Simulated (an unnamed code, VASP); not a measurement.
## TiSeS (2H TiSSe monolayer): VASP beside the unnamed code

Aim: how closely do two programs agree when they are given the same cell, functional and k mesh? Of the first pair: The structure shown is the start of the unnamed-code relaxation below; VASP solves that cell, so the two are compared at the walk's first step.

Program: the unnamed code. Level of theory: plane waves, with VASP 6.6.1 beside it; PBE. Results are calculated unless marked as measured.

## (1) The structure

The cell holds 3 atoms: 1 Ti, 1 S and 1 Se. Its edges and angles: a = 3.472 Å, b = 3.472 Å, c = 16.530 Å, α = 90.0°, β = 90.0°, γ = 120.0°. As first built, before any earlier steps moved the atoms or strained the cell (in the runner's words): own sheet built from covalent radii; start for a relaxation. Vacuum lies along c.

## (2) the unnamed code: relaxation, PBE

The unnamed code runs on its default PAW (the set named soft_2) files.

The two programs are compared at the cell with which this relaxation starts, whose forces are those of its first step.

File input.yaml:

```yaml
crystal:
  lattice:
    - [3.47165, 0.0, 0.0]
    - [-1.735825, 3.006537, 0.0]
    - [0.0, 0.0, 16.53]
  atoms:
    - { symbol: Ti, position: [0.0, 0.0, 0.50449093] }
    - { symbol: S, position: [0.33333333, 0.66666667, 0.60439113] }
    - { symbol: Se, position: [0.33333333, 0.66666667, 0.39111793] }
kpoints:
  mp_grid: { grid: [6, 6, 1] }
scf:
  occupations: { method: fermi_dirac, width: 0.05 }
  max_iter: 100
hamiltonian:
  xc: pbe
relax:
  adjacent_minimum: "off"
  f_tol: 0.05
  max_steps: 40
  cell: { fix: [c, alpha, beta] }
```

Run with:

```bash
> dft run input.yaml --threads 4 --pin off --max-ram 10240MiB --backend cpu --events-out ev --progress --plain --runs-dir out
```

Numbers of over 12 decimals in the logs are rounded to 6 here.

The log of the run:

```text
Engine: dft, x86_64-unknown-linux-gnu
Pseudopotentials: kind: paw
Pseudopotential: Ti, paw, valence charge 12, recommended cutoff 420 eV (normal), Ti.paw
Pseudopotential: S, paw, valence charge 6, recommended cutoff 420 eV (normal), S.paw
Pseudopotential: Se, paw, valence charge 16, recommended cutoff 420 eV (normal), Se.paw
Functional definition: PBE
  parameter kappa = 0.804
  parameter beta = 0.066725
  exchange = pbe_x(kappa = kappa, mu = beta*pi^2/3)
  correlation = pbe_c(beta = beta)
Crystal: 3 atoms, lattice volume = 172.534 Å³
Basis set: ecut = 420 eV, 3373 PW (Γ), exchange–correlation on 48×48×240 points (8 copies of the dense FFT grid, shifted against one another)
Bands: 21, of which v1, the nominal top of the filled ones, is band 17 counted from 1 (16 counted from 0)
Symmetry: 6 space group operations
Space group: P3m1 (ITA 156), of the structure as read, at distance tolerance 5.6e-5 Å
k-points: 7 of 36 (time reversal used)
Non-local potential: Ti, projectors of the file, l = 0: 3, l = 1: 2, l = 2: 3, l = 3: 1
Non-local potential: S, projectors of the file, l = 0: 2, l = 1: 2, l = 2: 2
Non-local potential: Se, projectors of the file, l = 0: 2, l = 1: 2, l = 2: 3, l = 3: 1
PAW form: soft (Blöchl's): semilocal exchange-correlation on the pseudo side does not see the compensation charge
PAW one-centre angular grid: Ti, 590 points (default); XC on 64 Gauss nodes
PAW one-centre angular grid: S, 110 points (default); XC on 64 Gauss nodes
PAW one-centre angular grid: Se, 590 points (default); XC on 64 Gauss nodes
Initial density: superposition of atomic densities (neutral atoms: chi_scale 0, normalization atom), corrected by the library's trained network
Initial wavefunctions: pseudopotential atomic-orbital guess
Functional: x = pbe(κ = 0.804, μ = 0.219515), c = pbe(β = 0.066725)
SCF iter   1: F=—  HF=-8873.511826 eV  |F-HF|=—  |Δ(HF+E_count)|=         —  Δρ=4.37e-3  dr2=1.25e-1  ethr=1.77e-3  ⟨swp⟩=7.3  Hψ=745  notcnv=0
preconditioner: auto → LDOS  [insulator: Δε(μ)=0.291 eV  Ē_g=6.174 eV  σ=0.050 eV  W_gap=0.88  n_scr=10 (ndim 8)  ℏωp=11.3 eV  f_vac=0.585  D(μ)=0.41/eV (n_scr^D=2)  ε∞_Penn≈4.4  β→1.0]
SCF iter   2: F=—  HF=-8873.520375 eV  |F-HF|=—  |Δ(HF+E_count)|=   8.55e-3  Δρ=3.69e-3  dr2=1.81e-1  ethr=3.67e-4  ⟨swp⟩=2.0  Hψ=246  notcnv=0
SCF iter   3: F=—  HF=-8873.507043 eV  |F-HF|=—  |Δ(HF+E_count)|=   1.33e-2  Δρ=1.12e-3  dr2=1.65e-2  ethr=3.67e-4  ⟨swp⟩=2.0  Hψ=204  notcnv=0
SCF iter   4: F=—  HF=-8873.505905 eV  |F-HF|=—  |Δ(HF+E_count)|=   1.14e-3  Δρ=3.23e-4  dr2=4.02e-4  ethr=4.85e-5  ⟨swp⟩=2.0  Hψ=182  notcnv=0
SCF iter   5: F=—  HF=-8873.505965 eV  |F-HF|=—  |Δ(HF+E_count)|=   5.96e-5  Δρ=1.81e-4  dr2=1.14e-4  ethr=1.18e-6  ⟨swp⟩=2.3  Hψ=203  notcnv=0
SCF iter   6: F=—  HF=-8873.505970 eV  |F-HF|=—  |Δ(HF+E_count)|=   5.03e-6  Δρ=5.90e-5  dr2=1.61e-5  ethr=3.35e-7  ⟨swp⟩=2.0  Hψ=169  notcnv=0
SCF iter   7: F=—  HF=-8873.505954 eV  |F-HF|=—  |Δ(HF+E_count)|=   1.57e-5  Δρ=2.25e-5  dr2=6.15e-7  ethr=4.74e-8  ⟨swp⟩=2.0  Hψ=188  notcnv=0
SCF iter   8: F=-8873.505955 eV  HF=-8873.505955 eV  |F-HF|=5.60e-8  |Δ(HF+E_count)|=   1.06e-6  Δρ=5.53e-6  dr2=6.34e-8  ethr=2.94e-10  ⟨swp⟩=5.3  Hψ=547  notcnv=0
SCF 1 converged in 8 iterations: F = -8873.505955 eV  dr2 = 6.34e-8
  greatest PAW one-centre occupation: 1.000 electrons in one spin orbital (limit 2), on the Se atom at site 2 (counted from 0), in its partial waves of l = 2
relax step   1: F+E_penalty+E_count = -8873.50595549 eV  Δ(F+E_penalty+E_count) = +0.000e0 eV  max|allowed force component| = 2.520e0 eV/Å  Δτ_max = 0.0000 Å  P = -4.062 GPa  Ω = 172.534 Å³  fix = [c, alpha, beta]  reactions: c -7.481 GPa  (8 SCF iters, dr2 threshold 1.00e-7 eV, accepted)
[...]
relax step   2: F+E_penalty+E_count = -8874.05564772 eV  Δ(F+E_penalty+E_count) = -5.497e-1 eV  max|allowed force component| = 4.624e-1 eV/Å  Δτ_max = 0.1949 Å  P = -0.901 GPa  Ω = 171.336 Å³  energy of the carried Pulay correction = +2.280e-5 eV  fix = [c, alpha, beta]  reactions: c -0.855 GPa  (10 SCF iters, dr2 threshold 3.00e-7 eV, accepted)
[...]
relax step   3: F+E_penalty+E_count = -8874.07308165 eV  Δ(F+E_penalty+E_count) = -1.743e-2 eV  max|allowed force component| = 1.408e-1 eV/Å  Δτ_max = 0.0279 Å  P = +0.279 GPa  Ω = 167.084 Å³  energy of the carried Pulay correction = +1.050e-4 eV  fix = [c, alpha, beta]  reactions: c +0.353 GPa  (9 SCF iters, dr2 threshold 3.00e-7 eV, accepted)
[...]
relax step   4: F+E_penalty+E_count = -8874.07442460 eV  Δ(F+E_penalty+E_count) = -1.343e-3 eV  max|allowed force component| = 2.362e-2 eV/Å  Δτ_max = 0.0082 Å  P = +0.001 GPa  Ω = 167.700 Å³  energy of the carried Pulay correction = +9.292e-5 eV  fix = [c, alpha, beta]  reactions: c -0.032 GPa  (7 SCF iters, dr2 threshold 3.00e-7 eV, accepted)
[...]
relax step   5: F+E_penalty+E_count = -8874.07429508 eV  Δ(F+E_penalty+E_count) = +1.295e-4 eV  max|allowed force component| = 2.370e-2 eV/Å  Δτ_max = 0.0000 Å  P = +0.002 GPa  Ω = 167.700 Å³  fix = [c, alpha, beta]  reactions: c -0.031 GPa  stress off target by 1.89e-2 GPa on what of the cell is left free  SCF on the basis re-selected at this cell (its energy is not comparable with the rows above)  (8 SCF iters)
basis re-selected at this cell: Δ(F+E_penalty+E_count) = +1.295e-4 eV, ΔP = +0.002 GPa vs the last step (what re-selecting the basis moved, of the pressure what is left beyond the Pulay correction that the steps carried, after the strain that the cell walked since its last selection, with what the two solves' SCF thresholds leave and, on support functions, any second-order correction that the steps lacked; it is no m [...]
SCF converged after 8 iterations
Free energy (F): -8874.074295 eV
Harris-Foulkes:  -8874.074295 eV  (|F-HF|=9.09e-12)
Internal energy: -8874.073955 eV  (E = F + TS)
E sigma→0 (E₀):  -8874.074125 eV
Entropy (-TS):   -0.000340 eV (-0.113 meV/atom)
Fermi energy:    -0.716978 eV
--- Per-component energies (eV) ---
  E_band       = -881.524853
  E_kinetic    = 497.192605
  E_local      = -18617.728907  (includes V_loc(G=0)·N_el)
  E_nonlocal   = -560.318355
  E_hartree    = 9031.484320
  E_xc         = -299.246963
  E_vxc        = -308.092946  (∫ρ·V_xc dr)
  E_paw        = -3558.380470  (= ΣΔE_a)
  E_vpaw       = 44.454621  (= ΣTr[D̂ρ^β])
  E_aug_tail   = -0.000476  (compensation charges beyond the density's cutoff)
  E_ewald      = 4632.924290
  E_smearing   = -0.000340  (= −TS)
  E_closure    = 0.000000  (closes the sum)
  Σ components = -8874.074295   (vs F -8874.074295, Δ=0.00e0)
--- Forces (eV/Å), atoms counted from 1 ---
  atom   1  Ti    -0.00000000     0.00000000     0.02369760
  atom   2  S      0.00000000     0.00000000    -0.02325967
  atom   3  Se     0.00000000     0.00000000    -0.00043810
  max |Σ_I F_I| component: 1.67e-7 eV/Å
--- Stress (GPa, compression-positive) ---
        0.018886       0.000000       0.000000
        0.000000       0.018886      -0.000000
        0.000000      -0.000000      -0.030503
  P = ⅓ Tr σ = 0.0024 GPa (0.024 kbar)
--- Relaxed structure (4 steps of the walk, 4 accepted, 1 SCFs on fresh bases) ---
  F+E_penalty+E_count = -8874.07429508 eV   max|allowed force component| = 2.370e-2 eV/Å   (the final SCF, on the basis selected at the relaxed cell)
  cell:  # Å, volume = 167.7003 Å³
    - [3.422672, -3.625128105329616e-18, 0]
    - [-1.711336, 2.964121, 0]
    - [0, 0, 16.53]
  atoms:
    - { symbol: Ti, position: [-3.700743401630845e-17, -2.4671622953265834e-17, 0.505721] }
    - { symbol: S, position: [0.333333, 0.666667, 0.591334] }
    - { symbol: Se, position: [0.333333, 0.666667, 0.402945] }
```

Wall time 9.2 s (4 threads of Intel Xeon Platinum 8488C (Sapphire Rapids), shared host); peak memory 0.6 GiB.

In the SCF lines HF is the Harris–Foulkes energy and dr2 the Hartree energy of the density residual, in eV; the loop may stop once dr2 is under the threshold and the program's other checks hold. Hψ counts applications of the Hamiltonian.

## (3) VASP: single point, PBE, start cell, pair 1

The same cell, functional, mesh and smearing now go to VASP, with its own data sets.

Lines of VASP's logs that name or quote its potential files are left out.

File INCAR:

```
SYSTEM = TiSeS
PREC = Accurate
ENCUT = 400
EDIFF = 1E-06
NELM = 120
ISMEAR = -1
SIGMA = 0.05
LREAL = .FALSE.
ALGO = Normal
GGA = PE
NBANDS = 18
LASPH = .TRUE.
LORBIT = 11
LWAVE = .FALSE.
LCHARG = .FALSE.
ISIF = 2
GGA_COMPAT = .FALSE.
EFERMI = MIDGAP
```

File POSCAR:

```
TiSeS
1.0
    3.4716500000      0.0000000000      0.0000000000
   -1.7358250000      3.0065370000      0.0000000000
    0.0000000000      0.0000000000     16.5300000000
Ti S Se
1 1 1
Direct
    0.0000000000      0.0000000000      0.5044909256
    0.3333333333      0.6666666667      0.6043911071
    0.3333333333      0.6666666667      0.3911179068
```

File KPOINTS:

```
Automatic mesh
0
Gamma
6 6 1
0 0 0
```

Potentials, in the order of the species: Ti_sv, S and Se (PBE family, release 64).

Run with:

```bash
> mpirun -np 1 vasp_std
```

The log of the run:

```text
[banner, memory and clock lines left out]
running    1 mpi-ranks, on    1 nodes
 distrk:  each k-point on    1 cores,    1 groups
 distr:  one band on    1 cores,    1 groups

 POSCAR found type information on POSCAR TiS Se
 POSCAR found :  3 types and       3 ions
 LDA part: xc-table for (Slater+PW92), standard interpolation
 POSCAR, INCAR and KPOINTS ok, starting setup
 FFT: planning ... GRIDC
 FFT: planning ... GRID_SOFT
 FFT: planning ... GRID
 WAVECAR not read
 entering main loop
       N       E                     dE             d eps       ncg     rms          rms(c)
DAV:   1     0.146662034072E+03    0.14666E+03   -0.99513E+03   308   0.915E+02
DAV:   2    -0.108485251031E+01   -0.14775E+03   -0.14499E+03   326   0.244E+02
DAV:   3    -0.212430346544E+02   -0.20158E+02   -0.20051E+02   410   0.809E+01
DAV:   4    -0.221999409431E+02   -0.95691E+00   -0.95502E+00   350   0.162E+01
DAV:   5    -0.222640640977E+02   -0.64123E-01   -0.64077E-01   406   0.336E+00    0.124E+01
DAV:   6    -0.224756878985E+02   -0.21162E+00   -0.64943E+01   322   0.460E+01    0.208E+01
DAV:   7    -0.190009632173E+02    0.34747E+01   -0.72557E+01   356   0.472E+01    0.690E+00
DAV:   8    -0.181722084587E+02    0.82875E+00   -0.34274E+00   288   0.130E+01    0.200E+00
DAV:   9    -0.182208866541E+02   -0.48678E-01   -0.95328E-01   372   0.602E+00    0.252E+00
DAV:  10    -0.181656518420E+02    0.55235E-01   -0.95703E-01   310   0.644E+00    0.110E+00
DAV:  11    -0.181478871394E+02    0.17765E-01   -0.17322E-01   292   0.286E+00    0.380E-01
DAV:  12    -0.181456279359E+02    0.22592E-02   -0.15782E-02   294   0.899E-01    0.743E-02
DAV:  13    -0.181453836832E+02    0.24425E-03   -0.14243E-03   316   0.236E-01    0.655E-02
DAV:  14    -0.181452583492E+02    0.12533E-03   -0.93635E-04   334   0.198E-01    0.424E-02
DAV:  15    -0.181452293118E+02    0.29037E-04   -0.32739E-04   288   0.135E-01    0.227E-02
DAV:  16    -0.181452569179E+02   -0.27606E-04   -0.69913E-05   266   0.452E-02    0.983E-03
DAV:  17    -0.181453230434E+02   -0.66126E-04   -0.77681E-06   302   0.146E-02    0.819E-03
DAV:  18    -0.181453956405E+02   -0.72597E-04   -0.83838E-06   308   0.193E-02    0.373E-03
DAV:  19    -0.181454565949E+02   -0.60954E-04   -0.40418E-06   268   0.101E-02    0.573E-03
DAV:  20    -0.181454767234E+02   -0.20128E-04   -0.16654E-06   236   0.845E-03    0.247E-03
DAV:  21    -0.181454906830E+02   -0.13960E-04   -0.16404E-06   218   0.595E-03    0.838E-04
DAV:  22    -0.181454930286E+02   -0.23456E-05   -0.18557E-07   190   0.227E-03    0.408E-04
DAV:  23    -0.181454937477E+02   -0.71918E-06   -0.49616E-08   156   0.114E-03
   1 F= -.18145494E+02 E0= -.18141999E+02  d E =-.699004E-02
```

Hardware: 1 MPI rank of Intel Xeon Platinum 8375C at 2.90GHz (Ice Lake), shared host.

OUTCAR, selected parts (step 3):

```text
ion  position               nearest neighbor table
   1  0.000  0.000  0.504-   2 2.60   2 2.60   2 2.60   3 2.74   3 2.74   3 2.74
   2  0.333  0.667  0.604-   1 2.60   1 2.60   1 2.60
   3  0.333  0.667  0.391-   1 2.74   1 2.74   1 2.74

  LATTYP: Found a hexagonal cell.
 ALAT       =     3.4716500000
 C/A-ratio  =     4.7614246828

 Subroutine GETGRP returns: Found  6 space group operations
 (whereof  6 operations were pure point group operations)

The static configuration has the point symmetry C_3v.

 Found      7 irreducible k-points:

   k-points           NKPTS =      7   k-points in BZ     NKDIM =      7   number of bands    NBANDS=     18

   dimension x,y,z NGX =    24 NGY =   24 NGZ =  108
   dimension x,y,z NGXF=    48 NGYF=   48 NGZF=  216

   ENCUT  =  400.0 eV  29.40 Ry    5.42 a.u.   5.66  5.66 26.96*2*pi/ulx,y,z

   NELECT =      24.0000    total number of electrons

 k-points in reciprocal lattice and weights: Automatic mesh
   0.00000000  0.00000000  0.00000000       0.028
   0.16666667  0.00000000  0.00000000       0.167
   0.33333333  0.00000000  0.00000000       0.167
   0.50000000  0.00000000  0.00000000       0.083
   0.16666667  0.16666667  0.00000000       0.167
   0.33333333  0.16666667  0.00000000       0.333
   0.33333333  0.33333333  0.00000000       0.056

 average (electrostatic) potential at core
       1 -83.7139       2 -92.9165       3 -59.6421

 E-fermi :  -2.0386

 k-point     1 :       0.0000    0.0000    0.0000
  band No.  band energies     occupation
    ...
      8      -3.4918      2.00000
      9      -3.0948      2.00000
     10      -3.0948      2.00000
     11      -2.1178      1.65933
     12      -2.1178      1.65933
     13      -1.2792      0.00000
     14       0.2047      0.00000
     15       0.2047      0.00000
     16       0.3672      0.00000
     17       0.3672      0.00000
    ...

 k-point     2 :       0.1667    0.0000    0.0000
  band No.  band energies     occupation
    ...
      8      -3.9950      2.00000
      9      -3.5331      2.00000
     10      -3.1011      2.00000
     11      -2.8173      2.00000
     12      -2.3641      1.99703
     13      -1.4618      0.00002
     14      -0.2273      0.00000
     15       0.0232      0.00000
     16       0.0599      0.00000
     17       0.5293      0.00000
    ...

 k-point     3 :       0.3333    0.0000    0.0000
  band No.  band energies     occupation
    ...
      8      -5.0819      2.00000
      9      -4.8176      2.00000
     10      -3.3946      2.00000
     11      -3.2685      2.00000
     12      -2.4485      1.99945
     13      -1.8700      0.06635
     14      -0.2618      0.00000
     15      -0.1769      0.00000
     16       0.4357      0.00000
     17       0.8002      0.00000
    ...

  Total       -2.5843288     -2.5843286     -8.0858109     -0.0000000      0.0000000      0.0000000
  in kB      -23.9984397    -23.9984382    -75.0859747     -0.0000000      0.0000000      0.0000000
  external PRESSURE =     -41.0276176 kB  Pullay stress =       0.0000000 kB

  energy-cutoff  :      400.00
  volume of cell :      172.53
      direct lattice vectors                 reciprocal lattice vectors
     3.471650000  0.000000000  0.000000000     0.288047470  0.166304290  0.000000000
    -1.735825000  3.006537000  0.000000000     0.000000000  0.332608579  0.000000000
     0.000000000  0.000000000 16.530000000     0.000000000  0.000000000  0.060496068

 POSITION                                       TOTAL-FORCE (eV/Angst)
 -----------------------------------------------------------------------------------
      0.00000      0.00000      8.33924        -0.000000      0.000000      0.446700
     -0.00000      2.00436      9.99059         0.000000     -0.000000     -2.510905
     -0.00000      2.00436      6.46518         0.000000     -0.000000      2.064204
 -----------------------------------------------------------------------------------
    total drift:                                0.000000     -0.000000     -0.000231

  FREE ENERGIE OF THE ION-ELECTRON SYSTEM (eV)
  ---------------------------------------------------
  free  energy   TOTEN  =       -18.1454937477 eV

  energy  without entropy=      -18.1385037062  energy(sigma->0) =      -18.14199873

 total charge
# of ion       s       p       d       tot
------------------------------------------
    1        2.153   6.103   1.742   9.999
    2        1.361   2.283   0.000   3.645
    3        1.482   2.251   0.025   3.758
--------------------------------------------------
tot          4.997  10.637   1.767  17.401

[... 3 further parts left out ...]
```

## (4) Differences

Known differences besides the potentials themselves: the data sets hold 34 valence electrons in the unnamed code (on its default PAW (the set named soft_2) files) and 24 in VASP; the cutoff is 420 eV in the unnamed code and 400 eV in VASP. Total energies have different zeros and are not compared.

Forces (eV/Å; atoms numbered as in POSCAR):

| atom | unnamed code x, y, z | VASP x, y, z |
| --- | --- | --- |
| Ti1 | 0.000, 0.000, 0.442 | 0.000, 0.000, 0.447 |
| S2 | 0.000, 0.000, -2.520 | 0.000, 0.000, -2.511 |
| Se3 | 0.000, 0.000, 2.078 | 0.000, 0.000, 2.064 |

The forces differ by 5.6 meV/Å r.m.s., which is 0.5 % of the r.m.s. force of 1.094 eV/Å (both taken over all components). Where the cell holds vacuum, a pressure given here is an average over it and none of the material.

## (5) the unnamed code: relaxation, PBE

This run makes the geometry at which the two programs are then compared.

The structure compared here is the end of the unnamed-code relaxation.

This is the run of step 2 again, met here at its other cell.

## (6) VASP: single point, PBE, cell relaxed in part, pair 2

The same cell, functional, mesh and smearing now go to VASP, with its own data sets.

INCAR, as its differences from that of step 3:

```diff
@@ -2,3 +2,3 @@
 PREC = Accurate
-ENCUT = 400
+ENCUT = 500
 EDIFF = 1E-06
```

File POSCAR:

```
TiSeS
1.0
    3.4226715695      0.0000000000      0.0000000000
   -1.7113357848      2.9641205280      0.0000000000
    0.0000000000      0.0000000000     16.5300000000
Ti S Se
1 1 1
Direct
    0.0000000000      0.0000000000      0.5057210841
    0.3333333333      0.6666666667      0.5913335139
    0.3333333333      0.6666666667      0.4029453920
```

KPOINTS is that of step 3.

Run with:

```bash
> mpirun -np 1 vasp_std
```

The log of the run:

```text
[... set-up lines as in an earlier step ...]
 entering main loop
       N       E                     dE             d eps       ncg     rms          rms(c)
DAV:   1     0.169915583710E+03    0.16992E+03   -0.11201E+04   300   0.107E+03
DAV:   2     0.147518691555E+01   -0.16844E+03   -0.16401E+03   320   0.263E+02
DAV:   3    -0.210603947376E+02   -0.22536E+02   -0.22371E+02   434   0.872E+01
DAV:   4    -0.220052661588E+02   -0.94487E+00   -0.94245E+00   356   0.176E+01
[...]
DAV:  21    -0.187106559845E+02   -0.82942E-05   -0.39339E-07   196   0.335E-03    0.131E-03
DAV:  22    -0.187106616784E+02   -0.56939E-05   -0.32790E-07   226   0.244E-03    0.598E-04
DAV:  23    -0.187106625733E+02   -0.89487E-06   -0.49764E-08   172   0.115E-03
   1 F= -.18710663E+02 E0= -.18710490E+02  d E =-.345392E-03
```

From OUTCAR (step 6):

```text
  Total        0.0210827      0.0210827     -0.0099846     -0.0000000      0.0000000     -0.0000000
  in kB        0.2014203      0.2014203     -0.0953909     -0.0000000      0.0000000     -0.0000000
  external PRESSURE =       0.1024832 kB  Pullay stress =       0.0000000 kB

 POSITION                                       TOTAL-FORCE (eV/Angst)
 -----------------------------------------------------------------------------------
      0.00000      0.00000      8.35957        -0.000000      0.000000      0.028591
     -0.00000      1.97608      9.77474         0.000000     -0.000000     -0.012807
     -0.00000      1.97608      6.66069        -0.000000      0.000000     -0.015783
 -----------------------------------------------------------------------------------
    total drift:                                0.000000     -0.000000      0.000053

  FREE ENERGIE OF THE ION-ELECTRON SYSTEM (eV)
  ---------------------------------------------------
  free  energy   TOTEN  =       -18.7106625733 eV

  energy  without entropy=      -18.7103171812  energy(sigma->0) =      -18.71048988

[... 1 part as in an earlier step ...]

[... 2 further parts left out ...]
[key lines of the parts left out:]
E-fermi :  -2.0629
```

(Part 1 of 2 ends here.)

[Lines on the potential files, build, host, timing and source positions are cut from VASP's logs without a mark.]

[Logs are printed without paths, hosts, clocks, repeated set-up lines and the standing remarks that a program may print on its own settings, such as how far it seeks lower states.]

[Hosts, paths, dates, database ids (printed as entryN), source tags and the programs' standing remarks are cut or masked in the printed files.]

[VASP runs that did not converge can be left out without a line of their own.]
